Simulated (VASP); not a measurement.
Computed with HSE06 screened hybrid, VASP's PBE PAW potentials (set 64) (plane waves; VASP 6.6.1).

VASP input:

File POSCAR:
```
As atom
13.0
  0.9230769231   0.0000000000   0.0000000000
  0.0000000000   0.9615384615   0.0000000000
  0.0000000000   0.0000000000   1.0000000000
As
1
direct
  0.0000000000   0.0000000000   0.0000000000
```

File KPOINTS:
```
Automatic
0
G
 1 1 1
```

INCAR:
```
SYSTEM  =  As atom
PREC  =  Normal; ENCUT  =  520; LREAL  =  .FALSE.
LASPH  =  .TRUE.; ISYM  =  0
EDIFF  =  1E-6; NELM  =  200; ALGO  =  All
LMAXMIX  =  4
ISMEAR  =  0; SIGMA  =  0.01
GGA  =  PE; LHFCALC  =  .TRUE.; AEXX  =  0.25
HFSCREEN  =  0.2; PRECFOCK  =  Fast
ISPIN  =  2; MAGMOM  =  3; NUPDOWN  =  3
LWAVE  =  .FALSE.; LCHARG  =  .FALSE.; LORBIT  =  10
```

POTCAR, in this order: As (PBE.64 set). Program: vasp_gam. Read from the step before: WAVECAR.

Output of the run:

File OSZICAR:
```
       N       E                     dE             d eps       ncg     rms           ort
SDA:   1    -0.285738148305E+01   -0.28574E+01    0.00000E+00     8   0.466E-01   0.000E+00
CGA:   2    -0.287682968392E+01   -0.19448E-01   -0.19465E-01     8   0.787E-02  -0.344E-04
CGA:   3    -0.287879588690E+01   -0.19662E-02   -0.19669E-02     8   0.131E-02  -0.366E-04
CGA:   4    -0.287916908521E+01   -0.37320E-03   -0.37402E-03     8   0.359E-03  -0.145E-04
CGA:   5    -0.287926917777E+01   -0.10009E-03   -0.10025E-03     8   0.108E-03  -0.334E-05
CGA:   6    -0.287930423559E+01   -0.35058E-04   -0.35039E-04     8   0.308E-04   0.146E-06
CGA:   7    -0.287931290631E+01   -0.86707E-05   -0.86384E-05     8   0.806E-05   0.905E-06
CGA:   8    -0.287931511595E+01   -0.22096E-05   -0.21976E-05     8   0.182E-05   0.734E-06
CGA:   9    -0.287931555665E+01   -0.44071E-06   -0.44950E-06     8   0.426E-06   0.372E-06
   1 F= -.28793156E+01 E0= -.28793156E+01  d E =-.239515E-12  mag=     3.0000
```

### OUTCAR
```
------------------------ aborting loop because EDIFF is reached ----------------------------------------
  volume of cell :     1950.00
      direct lattice vectors                 reciprocal lattice vectors
    12.000000000  0.000000000  0.000000000     0.083333333  0.000000000  0.000000000
     0.000000000 12.500000000  0.000000000     0.000000000  0.080000000  0.000000000
     0.000000000  0.000000000 13.000000000     0.000000000  0.000000000  0.076923077
 POSITION                                       TOTAL-FORCE (eV/Angst)
 -----------------------------------------------------------------------------------
      0.00000      0.00000      0.00000         0.000000     -0.000000      0.000000
 -----------------------------------------------------------------------------------
    total drift:                                0.000000     -0.000000      0.000000
  FREE ENERGIE OF THE ION-ELECTRON SYSTEM (eV)
  ---------------------------------------------------
  free  energy   TOTEN  =        -2.8793155567 eV

  energy  without entropy=       -2.8793155567  energy(sigma->0) =       -2.87931556

  exchange ACFDT corr.  =        -0.00000000  see jH, gK, PRB 81, 115126

 total charge

# of ion       s       p       d       tot
------------------------------------------
    1        1.350   1.272   0.000   2.622

 magnetization (x)

# of ion       s       p       d       tot
------------------------------------------
    1        0.012   1.272   0.000   1.284
```
(Selected blocks of OUTCAR.)

The three unpaired p electrons half-fill the shell, as in the atom's quartet ground state.

The cell is a free atom in a box.
